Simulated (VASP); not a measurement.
VASP runs on CeO2 (space group Fm-3m) share one base input (PBE GGA, plane waves, VASP's PBE PAW potentials (set 64)) and change the settings named in each case.

### POSCAR
```
CeO2
1.0
  0.0000000000   2.7432930000   2.7432930000
  2.7432930000   0.0000000000   2.7432930000
  2.7432930000   2.7432930000   0.0000000000
Ce O
1 2
direct
  0.0000000000   0.0000000000   0.0000000000
  0.2500000000   0.2500000000   0.2500000000
  0.7500000000   0.7500000000   0.7500000000
```

**KPOINTS**
```
K-points
0
gamma
 7 7 7
```

### INCAR
```
LASPH = .TRUE.   # aspherical one-centre terms
PREC = Accurate
ISMEAR = -1   # Fermi-Dirac
ISIF = 2   # forces and stress, cell fixed
ALGO = Normal
SYSTEM = CeO2
EDIFF = 1E-6
ENCUT = 400
LMAXMIX = 6
SIGMA = 0.01   # width (eV)
LCHARG = .FALSE.
LREAL = .FALSE.   # projection in real space or not
GGA = PE   # PBE
LWAVE = .FALSE.
NELM = 100   # most electronic steps
```

POTCAR, in this order: Ce O (PBE.64 set). Program: vasp_std.

```csv
change,E(σ→0) (eV/atom),pressure (GPa),gap on the mesh (eV)
base run,-8.7568,-6.97,1.86
GGA = PS,…,…,…
"GGA_COMPAT = .FALSE., LNONCOLLINEAR = .TRUE., LSORBIT = .TRUE., MAGMOM = 0.0 0.0 0.0 0.0 0.0 0.0 0.0 0.0 0.0, program vasp_ncl",-8.8678,-6.97,1.76
KPOINTS 5×5×5 Γ-centred mesh,…,…,…
"LDAU = .TRUE., LDAUJ = 0 0, LDAUL = 3 -1, LDAUTYPE = 2, LDAUU = 2.0 0",-8.4818,-5.53,2.04
```

Problem. What belongs in the gaps?

Solution. 
- GGA = PS, E(σ→0) (eV/atom): -9.1769
- GGA = PS, pressure (GPa): -13.38
- GGA = PS, gap on the mesh (eV): 1.86
- KPOINTS 5×5×5 Γ-centred mesh, E(σ→0) (eV/atom): -8.7572
- KPOINTS 5×5×5 Γ-centred mesh, pressure (GPa): -6.97
- KPOINTS 5×5×5 Γ-centred mesh, gap on the mesh (eV): 1.98

Energies of different potentials or functionals have different zeros. At this cut-off the stress carries a Pulay error, which pulls relaxed volumes low.

The structure comes from a computed database's CeO2 entry; how it stands against other phases isn't given here. The cell was not relaxed at this level, and it may have been scaled. The run is not spin-polarised, so no magnetic state was tried.
